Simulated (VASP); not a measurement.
Output of a VASP run:

### OSZICAR
```
       N       E                     dE             d eps       ncg     rms          rms(c)
DAV:   1     0.485209311874E+03    0.48521E+03   -0.14509E+04 15349   0.578E+02
DAV:   2     0.595863414162E+02   -0.42562E+03   -0.37288E+03 12526   0.250E+02
DAV:   3    -0.254352125168E+02   -0.85022E+02   -0.82578E+02 13404   0.729E+01
DAV:   4    -0.293913017132E+02   -0.39561E+01   -0.39447E+01 13892   0.174E+01
DAV:   5    -0.294566135819E+02   -0.65312E-01   -0.65298E-01 14916   0.232E+00    0.121E+01
DAV:   6    -0.286167749423E+02    0.83984E+00   -0.17767E-01 17268   0.439E+00    0.818E+00
DAV:   7    -0.285574709057E+02    0.59304E-01   -0.27845E-01 17564   0.175E+00    0.122E+00
DAV:   8    -0.285426513897E+02    0.14820E-01   -0.48926E-02 17220   0.104E+00    0.835E-01
DAV:   9    -0.285426468474E+02    0.45423E-05   -0.47328E-03 13564   0.155E-01    0.196E-01
DAV:  10    -0.285426381103E+02    0.87371E-05   -0.25881E-04 17972   0.609E-02    0.142E-01
DAV:  11    -0.285426902382E+02   -0.52128E-04   -0.97212E-05 13468   0.228E-02    0.277E-02
DAV:  12    -0.285426907251E+02   -0.48690E-06   -0.57255E-06 14572   0.677E-03    0.182E-02
DAV:  13    -0.285426926532E+02   -0.19281E-05   -0.21827E-06 13316   0.486E-03    0.614E-03
DAV:  14    -0.285426928605E+02   -0.20726E-06   -0.16408E-07 13876   0.133E-03    0.531E-03
DAV:  15    -0.285426930415E+02   -0.18100E-06   -0.30737E-08 11452   0.419E-04    0.162E-03
DAV:  16    -0.285426930972E+02   -0.55761E-07   -0.12182E-08 10436   0.259E-04
   1 F= -.28542693E+02 E0= -.28542693E+02  d E =-.407969E-17
 imaginary and real dielectric function
```

**OUTCAR**
```
------------------------ aborting loop because EDIFF is reached ----------------------------------------
  FORCE on cell =-STRESS in cart. coord.  units (eV):
  Direction    XX          YY          ZZ          XY          YZ          ZX
  --------------------------------------------------------------------------------------
  Total        0.0112110      0.0112110     -0.0232751     -0.0000000      0.0000000      0.0000000
  in kB        0.1289870      0.1289870     -0.2677884     -0.0000000      0.0000000      0.0000000
  external PRESSURE =      -0.0032715 kB  Pullay stress =       0.0000000 kB
  volume of cell :      139.25
      direct lattice vectors                 reciprocal lattice vectors
     3.649508476  0.000000000  0.000000000     0.274009502  0.158199483  0.000000000
    -1.824754238  3.160566581  0.000000000     0.000000000  0.316398967  0.000000000
     0.000000000  0.000000000 12.072859200     0.000000000  0.000000000  0.082830420
  FREE ENERGIE OF THE ION-ELECTRON SYSTEM (eV)
  ---------------------------------------------------
  free  energy   TOTEN  =       -28.5426930972 eV

  energy  without entropy=      -28.5426930972  energy(sigma->0) =      -28.54269310

 plasma frequency squared (from intraband transitions) (eV^2)
  --------------------------------------------------------------------------------------
       0.000      -0.000      -0.000
      -0.000       0.000      -0.000
      -0.000      -0.000       0.000

 plasma frequency squared (from interband transitions, int dw w eps(2)(w)) (eV^2)
  --------------------------------------------------------------------------------------
     347.839       0.000      -0.000      -0.000      -0.000       0.000
      -0.000       0.000     347.839       0.000      -0.000       0.000
      -0.000      -0.000      -0.000      -0.000     345.982       0.000
```
(Selected blocks of OUTCAR.)

**POSCAR**
```
SnS2
1
    3.6495084759     0.0000000000     0.0000000000
   -1.8247542380     3.1605665813     0.0000000000
    0.0000000000     0.0000000000    12.0728592004
Sn S
2 4
Direct
  0.3333330000   0.6666670000   0.6250193477
  0.6666670000   0.3333330000   0.1250193477
  0.6666670000   0.3333330000   0.7471690451
  0.3333330000   0.6666670000   0.2471690451
  0.0000000000   0.0000000000   0.0028116071
  0.0000000000   0.0000000000   0.5028116071
```

**Question.** Reconstruct the remaining input files.

**Answer.** This is not unique; one that fits is the input of the run itself, PBEsol GGA, plane waves, VASP's PBE PAW potentials (set 64).

**INCAR**
```
! general
SYSTEM   =  SnS2
PREC     =  Accurate
ENCUT    =  400
LREAL    =  .FALSE.
LASPH    =  .TRUE.   ! aspherical one-centre terms
NBANDS   =  93

! electronic loop
EDIFF    =  1E-7   ! SCF stop (eV)
NELM     =  100   ! most electronic steps
ALGO     =  Normal   ! blocked Davidson
LMAXMIX  =  4

! smearing
ISMEAR   =  0
SIGMA    =  0.01

! functional
GGA      =  PS

! output
LWAVE    =  .FALSE.
LCHARG   =  .FALSE.
NEDOS    =  1001   ! DOS grid

! other
LOPTICS  =  .TRUE.
CSHIFT   =  0.1
```

KPOINTS:
```
Regular mesh
0
gamma
13 13 4
0 0 0
```

POTCAR, in this order: Sn_d S (PBE.64 set). Program: vasp_std.

The dielectric response may not be converged in the k-mesh; for small gaps it tends to come out too large. Without a dispersion term in the relaxation, distances and binding between the weakly bound layers, chains or molecules are unreliable, and so is what depends on them.

The structure comes from a computed database's SnS2 entry (P6_3mc); how it stands against other phases isn't given here. It was relaxed first.
